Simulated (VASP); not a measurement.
## CuCl (relaxed from the wurtzite structure, space group P6_3mc): computed properties

Method: r2SCAN meta-GGA, VASP's PBE PAW potentials (set 64) (plane waves; VASP 6.6.1).

```
Quantity                                                                                                            Value
---------------------------------------------  --------------------------------------------------------------------------
space group                                                                                                  P6_3mc (186)
cell                                           a = 3.754 Å, b = 3.754 Å, c = 6.258 Å, α = 90.00°, β = 90.00°, γ = 120.00°
volume per atom                                                                                            19.10 Å^3/atom
band gap (over mesh and band path)                                                                                1.01 eV
smallest direct gap (over mesh and band path)                                                                     1.01 eV
band-edge character                                                                                        direct, Γ to Γ
density                                                                                                        4.30 g/cm³
```

```xyz
4
Lattice="3.7543 0.0000 0.0000 -1.8772 3.2513 0.0000 0.0000 0.0000 6.2581" Properties=species:S:1:pos:R:3 pbc="T T T"
Cu     0.0000     2.1676     0.0259
Cu     1.8772     1.0838     3.1549
Cl     0.0000     2.1676     2.3209
Cl     1.8772     1.0838     5.4499
```

The structure was generated: CuCl was put into the wurtzite type (P6_3mc), which need not be its known phase. It was relaxed first. Symmetry was kept, so distortions that lower it aren't found.
